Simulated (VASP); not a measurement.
Set up this calculation in VASP 6.6.1, as the native input.

```
Task                   : single point
Functional             : PBE
Potentials or basis    : VASP PAW PBE potentials, release 64 (Ga_d, Se, Zr_sv)
Cutoff                 : 520 eV
k mesh                 : 4 × 4 × 1
Occupations            : methfessel-paxton, width 0.15 eV
Spin                   : no spin polarisation
Dipole correction      : no
Further INCAR settings : ALGO = Normal; EDIFF = 1e-07; NBANDS = 40
```

The structure of ZrGaSe lies in POSCAR:

```
ZrGaSe
1.0
    3.5782420000      0.0000000000      0.0000000000
    0.0161640000      3.5733640000      0.0000000000
    0.0000000000      0.0000000000     23.4084758200
Ga Se Zr
2 2 2
Direct
    1.0058306241      1.0391991972      0.6499721775
    0.4464909924      0.5112087657      0.6386062516
    0.4753387676      0.9325573885      0.4951191222
    0.9797677120      0.5107041992      0.4047199857
    0.4643644931      0.0399323998      0.3584731473
    0.9898855833      0.4646641092      0.5432689466
```

The cell was built by a generator and needn't be a form met in nature.

The input as run:

INCAR

```
  PREC = Accurate
  ENCUT = 520
  EDIFF = 1E-7
  ISMEAR = 1
  SIGMA = 0.15
  LREAL = False
  LASPH = True
  NELM = 100
  ALGO = Normal
  ISIF = 2
  LWAVE = False
  LCHARG = True
  GGA = PE
  LELF = True
  LVHAR = True
  NBANDS = 40
```

KPOINTS

```
Automatic mesh
0
Gamma
  4 4 1
```

Potentials or basis: VASP PAW PBE potentials, release 64 (Ga_d, Se, Zr_sv).

Command:

```console
$ cat potpaw_PBE.64/Ga_d/POTCAR potpaw_PBE.64/Se/POTCAR potpaw_PBE.64/Zr_sv/POTCAR > POTCAR
$ mpirun -np 1 vasp_std > vasp.out
```

Results of the run:

```json
{"Largest force": "1.748 eV/Å", "Band gap on the k mesh": "none (metal or under the smearing width)"}
```

Caveat: the k mesh is coarse (spacing up to 0.44 Å⁻¹), so the values aren't converged.

It took 4.6 min on 1 thread of Intel(R) Xeon(R) Platinum 8488C (Sapphire Rapids), with other jobs on the host, peak memory 0.41 GiB.
